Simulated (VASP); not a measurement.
All values below come from r2SCAN meta-GGA, VASP's PBE PAW potentials (set 64) (plane waves; VASP).

A VASP calculation is set up with these files.

KPOINTS:
```
Automatic mesh
0
Gamma
12 12 12
0 0 0
```

INCAR:
```
# general
SYSTEM   =  ZrN
PREC     =  Accurate
ENCUT    =  520
LREAL    =  F
LASPH    =  T

# electronic loop
EDIFF    =  1E-6
NELM     =  100
ALGO     =  Normal
LMAXMIX  =  4
LMIXTAU  =  T

# smearing
ISMEAR   =  1
SIGMA    =  0.1

# functional
METAGGA  =  R2SCAN

# ions
IBRION   =  2
NSW      =  60
ISIF     =  3
EDIFFG   =  -0.01

# output
LWAVE    =  F
LCHARG   =  F
```

File POSCAR:
```
ZrN
1.0
  0.0000000000   2.2900000000   2.2900000000
  2.2900000000   0.0000000000   2.2900000000
  2.2900000000   2.2900000000   0.0000000000
Zr N
1 1
Cart
  0.0000000000   0.0000000000   0.0000000000
  2.2900000000   2.2900000000   2.2900000000
```

POTCAR, in this order: Zr_sv N (PBE.64 set). Program: vasp_std.

Output

OSZICAR:
```
       N       E                     dE             d eps       ncg     rms          rms(c)
DAV:   1     0.114767839205E+03    0.11477E+03   -0.97634E+03  1728   0.144E+03
DAV:   2    -0.390203489957E+02   -0.15379E+03   -0.14558E+03  2060   0.384E+02
DAV:   3    -0.463548112488E+02   -0.73345E+01   -0.71751E+01  2516   0.800E+01
DAV:   4    -0.466532130677E+02   -0.29840E+00   -0.29795E+00  2304   0.141E+01
DAV:   5    -0.466588172527E+02   -0.56042E-02   -0.56033E-02  2400   0.174E+00    0.238E+01
DAV:   6    -0.350614634960E+02    0.11597E+02   -0.12700E+01  2228   0.367E+01    0.731E+00
DAV:   7    -0.361159656685E+02   -0.10545E+01   -0.80077E-01  1980   0.909E+00    0.474E+00
DAV:   8    -0.349216159193E+02    0.11943E+01   -0.79352E-01  1972   0.113E+01    0.134E+00
DAV:   9    -0.358483622532E+02   -0.92675E+00   -0.43637E-01  1924   0.778E+00    0.132E+00
DAV:  10    -0.358460071464E+02    0.23551E-02   -0.72381E-02  2028   0.220E+00    0.835E-01
DAV:  11    -0.358472951485E+02   -0.12880E-02   -0.66753E-03  2056   0.695E-01    0.467E-01
DAV:  12    -0.358452034858E+02    0.20917E-02   -0.15715E-02  2164   0.127E+00    0.115E-01
DAV:  13    -0.358458630729E+02   -0.65959E-03   -0.15806E-03  2336   0.334E-01    0.136E-01
DAV:  14    -0.358458580100E+02    0.50629E-05   -0.32412E-05  2188   0.501E-02    0.135E-01
DAV:  15    -0.358458386878E+02    0.19322E-04   -0.71838E-04  2004   0.223E-01    0.145E-01
DAV:  16    -0.358456525923E+02    0.18610E-03   -0.67781E-04  2160   0.199E-01    0.552E-02
DAV:  17    -0.358457160558E+02   -0.63463E-04   -0.39812E-04  2140   0.147E-01    0.453E-02
DAV:  18    -0.358457180346E+02   -0.19788E-05   -0.62616E-06  2032   0.268E-02    0.421E-02
DAV:  19    -0.358457154931E+02    0.25415E-05   -0.20118E-05  2044   0.437E-02    0.161E-02
DAV:  20    -0.358457144454E+02    0.10477E-05   -0.12182E-05  2308   0.341E-02    0.873E-03
DAV:  21    -0.358457155360E+02   -0.10907E-05   -0.13835E-06  1088   0.137E-02    0.380E-03
DAV:  22    -0.358457135486E+02    0.19875E-05   -0.43435E-07   904   0.746E-03    0.289E-03
DAV:  23    -0.358457140211E+02   -0.47249E-06   -0.43113E-08   908   0.263E-03
   1 F= -.35845714E+02 E0= -.35845960E+02  d E =-.358457E+02
       N       E                     dE             d eps       ncg     rms          rms(c)
DAV:   1    -0.358598659389E+02   -0.14152E-01   -0.64600E-01  1748   0.986E+00    0.162E+00
DAV:   2    -0.358456567745E+02    0.14209E-01   -0.44443E-02  1756   0.251E+00    0.523E-01
DAV:   3    -0.358435457367E+02    0.21110E-02   -0.16046E-02  2088   0.131E+00    0.184E-01
DAV:   4    -0.358443037918E+02   -0.75806E-03   -0.11422E-03  2092   0.403E-01    0.141E-01
DAV:   5    -0.358445124776E+02   -0.20869E-03   -0.40588E-04  2468   0.133E-01    0.632E-02
DAV:   6    -0.358445141992E+02   -0.17216E-05   -0.18462E-04  1884   0.150E-01    0.261E-02
DAV:   7    -0.358445851882E+02   -0.70989E-04   -0.21511E-04  2472   0.119E-01    0.123E-02
DAV:   8    -0.358445807650E+02    0.44232E-05   -0.30220E-06  1864   0.181E-02    0.915E-03
DAV:   9    -0.358445789856E+02    0.17794E-05   -0.45254E-06  1736   0.186E-02    0.159E-03
DAV:  10    -0.358445775466E+02    0.14390E-05   -0.44081E-07   864   0.684E-03    0.144E-03
DAV:  11    -0.358445778812E+02   -0.33467E-06   -0.11573E-07   864   0.322E-03
   2 F= -.35844578E+02 E0= -.35844827E+02  d E =0.113614E-02
       N       E                     dE             d eps       ncg     rms          rms(c)
DAV:   1    -0.358528600082E+02   -0.82825E-02   -0.27893E-01  1744   0.645E+00    0.108E+00
DAV:   2    -0.358466217462E+02    0.62383E-02   -0.18403E-02  1752   0.164E+00    0.338E-01
DAV:   3    -0.358455910176E+02    0.10307E-02   -0.68075E-03  2164   0.860E-01    0.125E-01
DAV:   4    -0.358459993741E+02   -0.40836E-03   -0.46849E-04  2084   0.258E-01    0.954E-02
DAV:   5    -0.358460899847E+02   -0.90611E-04   -0.17896E-04  2428   0.894E-02    0.417E-02
DAV:   6    -0.358461357862E+02   -0.45801E-04   -0.94637E-05  1948   0.102E-01    0.145E-02
DAV:   7    -0.358461445560E+02   -0.87698E-05   -0.94432E-05  2320   0.822E-02    0.756E-03
DAV:   8    -0.358461459482E+02   -0.13922E-05   -0.16132E-06  1524   0.127E-02    0.607E-03
DAV:   9    -0.358461474546E+02   -0.15064E-05   -0.21041E-06  1412   0.128E-02    0.142E-03
DAV:  10    -0.358461486522E+02   -0.11976E-05   -0.15047E-07   864   0.401E-03    0.955E-04
DAV:  11    -0.358461485120E+02    0.14020E-06   -0.33533E-08   864   0.173E-03
   3 F= -.35846149E+02 E0= -.35846396E+02  d E =-.434491E-03
```

**OUTCAR**
```
------------------------ aborting loop because EDIFF is reached ----------------------------------------
  FORCE on cell =-STRESS in cart. coord.  units (eV):
  Direction    XX          YY          ZZ          XY          YZ          ZX
  --------------------------------------------------------------------------------------
  Total        0.0012390      0.0012390      0.0012390      0.0000000     -0.0000000      0.0000000
  in kB        0.0822633      0.0822633      0.0822633      0.0000000     -0.0000000      0.0000000
  external PRESSURE =       0.0822633 kB  Pullay stress =       0.0000000 kB
  volume of cell :       24.13
      direct lattice vectors                 reciprocal lattice vectors
     0.000000000  2.293571450  2.293571450    -0.218000621  0.218000621  0.218000621
     2.293571450  0.000000000  2.293571450     0.218000621 -0.218000621  0.218000621
     2.293571450  2.293571450 -0.000000000     0.218000621  0.218000621 -0.218000621
 POSITION                                       TOTAL-FORCE (eV/Angst)
 -----------------------------------------------------------------------------------
      0.00000      0.00000      0.00000        -0.000000      0.000000     -0.000000
      2.29357      2.29357      2.29357         0.000000     -0.000000      0.000000
 -----------------------------------------------------------------------------------
    total drift:                                0.000000     -0.000000     -0.000000
  FREE ENERGIE OF THE ION-ELECTRON SYSTEM (eV)
  ---------------------------------------------------
  free  energy   TOTEN  =       -35.8461485120 eV

  energy  without entropy=      -35.8468895180  energy(sigma->0) =      -35.84639551

 reached required accuracy - stopping structural energy minimisation
```
(Selected blocks of OUTCAR.)

CONTCAR:
```
ZrN
   1.00000000000000
     0.0000000000000000    2.2935714500170334    2.2935714500170334
     2.2935714500170334    0.0000000000000000    2.2935714500170334
     2.2935714500170334    2.2935714500170334   -0.0000000000000000
  Zr              N
     1     1
Direct
     0.0000000000000000    0.0000000000000000    0.0000000000000000
     0.5000000000000000    0.5000000000000000    0.5000000000000000
```

The compound is ZrN in the rock salt structure. This run relaxes it. Symmetry was kept, so distortions that lower it aren't found. The electron count is odd and the run is not spin-polarised, which forces a metal.
